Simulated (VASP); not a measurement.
Consider the following.

```yaml
crystal:
  lattice:
    - [1.13012, -1.95743, 0.00000]
    - [1.13012, 1.95743, 0.00000]
    - [0.00000, 0.00000, 3.55096]
  atoms:
    - { symbol: Be, position: [0.33333, 0.66667, 0.25000] }
    - { symbol: Be, position: [0.66667, 0.33333, 0.75000] }
```

These are PBEsol GGA, VASP's PBE PAW potentials (set 64) (plane waves; VASP 6.6.1) values and carry that method's errors. Settings: 480 eV cut-off, 24×24×12 Γ-centred mesh, first-order Methfessel-Paxton smearing of 0.10 eV, potentials Be.

Each row applies one change to this cell, which was relaxed at other settings and keeps the small stress of the first row; at a fixed cut-off the stress holds a Pulay part, so it need not integrate to ΔE exactly. Stress is in GPa, positive when the cell is compressed.

| change | ΔE (meV/atom) | σxx | σyy | σzz | largest shear component, with its sign (GPa) | largest force (eV/Å) |
|---|---|---|---|---|---|---|
| none | 0.0 | -0.08 | -0.08 | 0.49 | 0.00 | 0.000 |
| biaxial strain of +0.5 % in the xy plane | 0.4 | -1.71 | -1.71 | 0.28 | 0.00 | 0.000 |
| biaxial strain of -0.5 % in the xy plane | 0.4 | 1.65 | 1.65 | 0.65 | 0.00 | 0.000 |
| biaxial strain of +1.0 % in the xy plane | 1.6 | -3.29 | -3.29 | 0.12 | 0.00 | 0.000 |
| biaxial strain of -1.0 % in the xy plane | 1.7 | 3.46 | 3.46 | 0.81 | 0.00 | 0.000 |
| biaxial strain of +1.5 % in the xy plane | 3.6 | -4.84 | -4.84 | 0.03 | 0.00 | 0.000 |
| biaxial strain of -1.5 % in the xy plane | 3.8 | 5.36 | 5.36 | 0.96 | 0.00 | 0.000 |
| biaxial strain of +2.0 % in the xy plane | (withheld) | (withheld) | (withheld) | (withheld) | (withheld) | (withheld) |
| biaxial strain of -2.0 % in the xy plane | (withheld) | (withheld) | (withheld) | (withheld) | (withheld) | (withheld) |
| biaxial strain of +2.5 % in the xy plane | 9.9 | -7.66 | -7.66 | -0.30 | 0.00 | 0.000 |
| biaxial strain of -2.5 % in the xy plane | 10.9 | 9.46 | 9.46 | 1.19 | 0.00 | 0.000 |
| biaxial strain of +3.0 % in the xy plane | 14.1 | -8.94 | -8.94 | -0.53 | 0.00 | 0.000 |
| biaxial strain of -3.0 % in the xy plane | 15.9 | 11.63 | 11.63 | 1.34 | 0.00 | 0.000 |

Fill in the missing entries.

- biaxial strain of +2.0 % in the xy plane, ΔE (meV/atom): 6.4
- biaxial strain of +2.0 % in the xy plane, σxx: -6.31
- biaxial strain of +2.0 % in the xy plane, σyy: -6.31
- biaxial strain of +2.0 % in the xy plane, σzz: -0.09
- biaxial strain of +2.0 % in the xy plane, largest shear component, with its sign (GPa): 0.00
- biaxial strain of +2.0 % in the xy plane, largest force (eV/Å): 0.000
- biaxial strain of -2.0 % in the xy plane, ΔE (meV/atom): 6.9
- biaxial strain of -2.0 % in the xy plane, σxx: 7.36
- biaxial strain of -2.0 % in the xy plane, σyy: 7.36
- biaxial strain of -2.0 % in the xy plane, σzz: 1.09
- biaxial strain of -2.0 % in the xy plane, largest shear component, with its sign (GPa): 0.00
- biaxial strain of -2.0 % in the xy plane, largest force (eV/Å): 0.000

Failed runs are left out, and for metals the shear rows, which the mesh's noise covers.

The compound is Be in the hcp structure.
